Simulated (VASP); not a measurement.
Computed with LDA (Ceperley-Alder, Perdew-Zunger), VASP's LDA PAW potentials (set 64) (plane waves; VASP).

The input files of a VASP run:

File POSCAR:
```
AlCl3
1
    5.0604450598     2.9223211397    -0.0014006530
    5.0604450598    -2.9223211397     0.0014006530
    0.0000000000    -1.8998978522    -5.6672185754
Al Cl
2 6
Direct
  0.8336345895   0.8336345895   0.0000000000
  0.1663654105   0.1663654105   0.0000000000
  0.7801832451   0.2198167549   0.7665777034
  0.2198167549   0.7801832451   0.2334222966
  0.4249615992   0.9296313872   0.7684486554
  0.9296313872   0.4249615992   0.2315513446
  0.5750384008   0.0703686128   0.2315513446
  0.0703686128   0.5750384008   0.7684486554
```

### KPOINTS
```
k-points along high-symmetry lines
15
Line-mode
Reciprocal
  0.000000   0.000000   0.000000 ! GAMMA
  0.500000   0.500000   0.000000 ! Y

  0.500000   0.500000   0.000000 ! Y
  0.500000   0.500000   0.500000 ! M

  0.500000   0.500000   0.500000 ! M
  0.000000   0.000000   0.500000 ! A

  0.000000   0.000000   0.500000 ! A
  0.000000   0.000000   0.000000 ! GAMMA

  0.000000   0.500000   0.500000 ! L_2
  0.000000   0.000000   0.000000 ! GAMMA

  0.000000   0.000000   0.000000 ! GAMMA
  0.000000   0.500000   0.000000 ! V_2
```

### INCAR
```
! general
SYSTEM = AlCl3
PREC   = Accurate
ENCUT  = 400
LREAL  = .FALSE.
LASPH  = .TRUE.
ICHARG = 11

! electronic loop
EDIFF  = 1E-7
NELM   = 100
ALGO   = Normal

! smearing
ISMEAR = 0
SIGMA  = 0.05

! output
LWAVE  = .FALSE.
LCHARG = .FALSE.
LORBIT = 11
```

POTCAR, in this order: Al Cl (LDA.64 set). Program: vasp_std. Read from the step before: CHGCAR.

Output

OSZICAR:
```
       N       E                     dE             d eps       ncg     rms          rms(c)
DAV:   1     0.272743352238E+03    0.27274E+03   -0.18388E+04  5220   0.116E+03
DAV:   2    -0.132367666053E+02   -0.28598E+03   -0.27757E+03  7087   0.230E+02
DAV:   3    -0.339853005843E+02   -0.20749E+02   -0.20637E+02  6128   0.743E+01
DAV:   4    -0.343792888289E+02   -0.39399E+00   -0.39313E+00  6320   0.118E+01
DAV:   5    -0.343898298704E+02   -0.10541E-01   -0.10537E-01  6113   0.190E+00
DAV:   6    -0.343902866890E+02   -0.45682E-03   -0.45675E-03  6680   0.360E-01
DAV:   7    -0.343903000318E+02   -0.13343E-04   -0.13342E-04  6134   0.592E-02
DAV:   8    -0.343903007299E+02   -0.69808E-06   -0.69815E-06  6120   0.116E-02
DAV:   9    -0.343903007538E+02   -0.23945E-07   -0.23936E-07  4990   0.221E-03
   1 F= -.34390301E+02 E0= -.34390301E+02  d E =-.142333E-16
```

OUTCAR:
```
 val. band max:        1.5760992280   @ k =   0.5000   0.5000   0.0000

 cond. band min:       6.4999337374   @ k =   0.0000   0.5000   0.5000



 k-point     1 :       0.0000    0.0000    0.0000
  band No.  band energies     occupation
      1     -13.4681      2.00000
      2     -12.1035      2.00000
      3     -11.9172      2.00000
      4     -11.9161      2.00000
      5     -11.6106      2.00000
      6     -11.6049      2.00000
      7      -4.2527      2.00000
      8      -3.4110      2.00000
      9      -2.4239      2.00000
     10      -2.2889      2.00000
     11      -2.0556      2.00000
     12      -1.8296      2.00000
     13      -1.6263      2.00000
     14      -0.7108      2.00000
     15      -0.1923      2.00000
     16       0.0706      2.00000
     17       0.2076      2.00000
     18       0.3837      2.00000
     19       0.4827      2.00000
     20       1.0818      2.00000
     21       1.1679      2.00000
     22       1.3347      2.00000
     23       1.3445      2.00000
     24       1.4134      2.00000
     25       6.8584      0.00000
     26       6.9621      0.00000
     27       8.4473      0.00000
     28       9.3406      0.00000
     29       9.7755      0.00000

 k-point     2 :       0.0357    0.0357    0.0000
  band No.  band energies     occupation
      1     -13.4645      2.00000
      2     -12.1017      2.00000
      3     -11.9230      2.00000
      4     -11.9197      2.00000
      5     -11.6101      2.00000
      6     -11.6042      2.00000
      7      -4.2481      2.00000
      8      -3.4088      2.00000
      9      -2.4341      2.00000
     10      -2.2826      2.00000
     11      -2.0633      2.00000
     12      -1.8334      2.00000
     13      -1.6008      2.00000
     14      -0.6974      2.00000
     15      -0.1878      2.00000
     16       0.0527      2.00000
     17       0.1946      2.00000
     18       0.3969      2.00000
     19       0.4962      2.00000
     20       1.0773      2.00000
...
```

The density is held fixed in this step, so its total energy and stress have no physical meaning.

The compound is AlCl3 in the sg12 structure. It was relaxed first, which changed the volume by -5 %.
